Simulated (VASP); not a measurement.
Method: PBE GGA, VASP's PBE PAW potentials (set 64) (plane waves; VASP 6.6.1).

VASP input:

### KPOINTS
```
Regular mesh
0
G
 6 6 6
```

POSCAR:
```
Li2Se
4.3274940
  0.0000000000   0.7071066996   0.7071066996
  0.7071066996   0.0000000000   0.7071066996
  0.7071066996   0.7071066996   0.0000000000
Li Se
2 1
Cartesian
  0.3535533498   0.3535533498   0.3535533498
  1.0606600494   1.0606600494   1.0606600494
  0.0000000000   0.0000000000   0.0000000000
```

**INCAR**
```
! general
SYSTEM   =  Li2Se
PREC     =  Accurate
ENCUT    =  520   ! plane-wave cut-off (eV)
LREAL    =  .FALSE.
LASPH    =  .TRUE.   ! aspherical one-centre terms

! electronic loop
EDIFF    =  1E-6   ! SCF stop (eV)
NELM     =  100   ! most electronic steps
ALGO     =  Normal
LMAXMIX  =  4   ! l cut-off of mixed one-centre charges

! smearing
ISMEAR   =  2
SIGMA    =  0.5   ! width (eV)

! functional
GGA      =  PE   ! PBE

! ions
ISIF     =  2   ! forces and stress, cell fixed

! output
LWAVE    =  .FALSE.
LCHARG   =  .FALSE.
```

POTCAR, in this order: Li_sv Se (PBE.64 set). Program: vasp_std.

Output of the run:

**OSZICAR**
```
       N       E                     dE             d eps       ncg     rms          rms(c)
DAV:   1     0.397778279783E+02    0.39778E+02   -0.56417E+03   320   0.115E+03
DAV:   2    -0.520100184623E+01   -0.44979E+02   -0.43123E+02   392   0.194E+02
DAV:   3    -0.109464958090E+02   -0.57455E+01   -0.57327E+01   570   0.553E+01
DAV:   4    -0.112941326725E+02   -0.34764E+00   -0.34724E+00   460   0.133E+01
DAV:   5    -0.113017211646E+02   -0.75885E-02   -0.75876E-02   482   0.195E+00    0.271E+00
DAV:   6    -0.111172649491E+02    0.18446E+00   -0.34763E-01   342   0.259E+00    0.167E+00
DAV:   7    -0.111041661940E+02    0.13099E-01   -0.16199E-01   424   0.192E+00    0.726E-01
DAV:   8    -0.111126766893E+02   -0.85105E-02   -0.21333E-02   398   0.102E+00    0.204E-01
DAV:   9    -0.111127754448E+02   -0.98756E-04   -0.14897E-03   434   0.225E-01    0.107E-01
DAV:  10    -0.111131796690E+02   -0.40422E-03   -0.75576E-04   354   0.162E-01    0.453E-02
DAV:  11    -0.111131800096E+02   -0.34056E-06   -0.33601E-05   430   0.388E-02    0.977E-03
DAV:  12    -0.111131868714E+02   -0.68618E-05   -0.12253E-05   346   0.214E-02    0.482E-03
DAV:  13    -0.111131863763E+02    0.49505E-06   -0.34301E-07   364   0.517E-03
   1 F= -.11113186E+02 E0= -.11115624E+02  d E =0.975141E-02
```

**OUTCAR**
```
------------------------ aborting loop because EDIFF is reached ----------------------------------------
  FORCE on cell =-STRESS in cart. coord.  units (eV):
  Direction    XX          YY          ZZ          XY          YZ          ZX
  --------------------------------------------------------------------------------------
  Total       -0.6235073     -0.6235073     -0.6235073      0.0000000      0.0000000      0.0000000
  in kB      -17.4324264    -17.4324264    -17.4324264      0.0000000      0.0000000      0.0000000
  external PRESSURE =     -17.4324264 kB  Pullay stress =       0.0000000 kB
  volume of cell :       57.31
      direct lattice vectors                 reciprocal lattice vectors
     0.000000000  3.060000000  3.060000000    -0.163398693  0.163398693  0.163398693
     3.060000000  0.000000000  3.060000000     0.163398693 -0.163398693  0.163398693
     3.060000000  3.060000000  0.000000000     0.163398693  0.163398693 -0.163398693
 POSITION                                       TOTAL-FORCE (eV/Angst)
 -----------------------------------------------------------------------------------
      1.53000      1.53000      1.53000         0.000000      0.000000      0.000000
      4.59000      4.59000      4.59000        -0.000000     -0.000000     -0.000000
      0.00000      0.00000      0.00000         0.000000     -0.000000      0.000000
 -----------------------------------------------------------------------------------
    total drift:                                0.000000     -0.000000      0.000000
  FREE ENERGIE OF THE ION-ELECTRON SYSTEM (eV)
  ---------------------------------------------------
  free  energy   TOTEN  =       -11.1131863763 eV

  energy  without entropy=      -11.1229377833  energy(sigma->0) =      -11.11562423
```
(Selected blocks of OUTCAR.)

The compound is Li2Se in the antifluorite structure. The cell was not relaxed at this level. The run is one of a series of settings (ISMEAR = 2, SIGMA = 0.5 against the base run), some of them coarse on purpose.
